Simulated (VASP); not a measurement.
Output of a VASP run:

File OSZICAR:
```
       N       E                     dE             d eps       ncg     rms          rms(c)
DAV:   1     0.729036040273E+02    0.72904E+02   -0.70324E+03   696   0.116E+03
DAV:   2    -0.370876285348E+01   -0.76612E+02   -0.71436E+02   804   0.208E+02
DAV:   3    -0.821863140971E+01   -0.45099E+01   -0.44785E+01  1032   0.450E+01
DAV:   4    -0.840979390501E+01   -0.19116E+00   -0.19100E+00  1072   0.851E+00
DAV:   5    -0.841285120287E+01   -0.30573E-02   -0.30572E-02   964   0.100E+00    0.163E+01
DAV:   6    -0.831676192773E+01    0.96089E-01   -0.18375E-01   872   0.260E+00    0.968E+00
DAV:   7    -0.832139680324E+01   -0.46349E-02   -0.20775E-01   968   0.319E+00    0.869E-01
DAV:   8    -0.832163631842E+01   -0.23952E-03   -0.24291E-02   856   0.815E-01    0.264E-01
DAV:   9    -0.832202776269E+01   -0.39144E-03   -0.86678E-04   904   0.236E-01    0.815E-02
DAV:  10    -0.832229055532E+01   -0.26279E-03   -0.21638E-04   848   0.100E-01    0.222E-02
DAV:  11    -0.832233296503E+01   -0.42410E-04   -0.55200E-05   868   0.492E-02    0.245E-02
DAV:  12    -0.832233473734E+01   -0.17723E-05   -0.39312E-06   964   0.118E-02    0.269E-03
DAV:  13    -0.832233485316E+01   -0.11582E-06   -0.22418E-07   876   0.328E-03    0.211E-03
DAV:  14    -0.832233484872E+01    0.44336E-08   -0.94693E-08   812   0.197E-03
   1 F= -.83223348E+01 E0= -.83223348E+01  d E =0.000000E+00
```

**OUTCAR**
```
------------------------ aborting loop because EDIFF is reached ----------------------------------------
  FORCE on cell =-STRESS in cart. coord.  units (eV):
  Direction    XX          YY          ZZ          XY          YZ          ZX
  --------------------------------------------------------------------------------------
  Total        0.0054795      0.0054795      0.0054795      0.0000000      0.0000000     -0.0000000
  in kB        0.1195409      0.1195409      0.1195409      0.0000000      0.0000000     -0.0000000
  external PRESSURE =       0.1195409 kB  Pullay stress =       0.0000000 kB
  volume of cell :       73.44
      direct lattice vectors                 reciprocal lattice vectors
     0.000000000  3.323793823  3.323793823    -0.150430510  0.150430510  0.150430510
     3.323793823  0.000000000  3.323793823     0.150430510 -0.150430510  0.150430510
     3.323793823  3.323793823  0.000000000     0.150430510  0.150430510 -0.150430510
 POSITION                                       TOTAL-FORCE (eV/Angst)
 -----------------------------------------------------------------------------------
      0.00000      0.00000      0.00000         0.000000      0.000000     -0.000000
      3.32379      3.32379      3.32379         0.000000     -0.000000      0.000000
 -----------------------------------------------------------------------------------
    total drift:                                0.000000      0.000000      0.000000
  FREE ENERGIE OF THE ION-ELECTRON SYSTEM (eV)
  ---------------------------------------------------
  free  energy   TOTEN  =        -8.3223348487 eV

  energy  without entropy=       -8.3223348487  energy(sigma->0) =       -8.32233485

 total charge

# of ion       s       p       d       tot
------------------------------------------
    1        2.009   5.737   0.193   7.939
    2        1.336   2.148   0.004   3.487
--------------------------------------------------
tot          3.344   7.885   0.197  11.426
```
(Selected blocks of OUTCAR.)

File POSCAR:
```
SrTe
1
    0.0000000000     3.3237938232     3.3237938232
    3.3237938232     0.0000000000     3.3237938232
    3.3237938232     3.3237938232     0.0000000000
Sr Te
1 1
Direct
  1.0000000000   1.0000000000   1.0000000000
  0.5000000000   0.5000000000   0.5000000000
```

Reconstruct the remaining input files.

One answer among several that fit: the input of the run itself, AM05 GGA, plane waves, VASP's PBE PAW potentials (set 64).

File KPOINTS:
```
Automatic mesh
0
Gamma
8 8 8
0 0 0
```

**INCAR**
```
SYSTEM = SrTe
PREC = Accurate
ENCUT = 520
EDIFF = 1E-7
NELM = 100
ALGO = Normal
LREAL = .FALSE.
LASPH = .TRUE.
ISMEAR = -5
GGA = AM
LMAXMIX = 4
LWAVE = .FALSE.
LCHARG = .TRUE.
LORBIT = 11
NEDOS = 601
ISIF = 2
```

POTCAR, in this order: Sr_sv Te (PBE.64 set). Program: vasp_std.

The compound is SrTe in the rock salt structure. It was relaxed first.
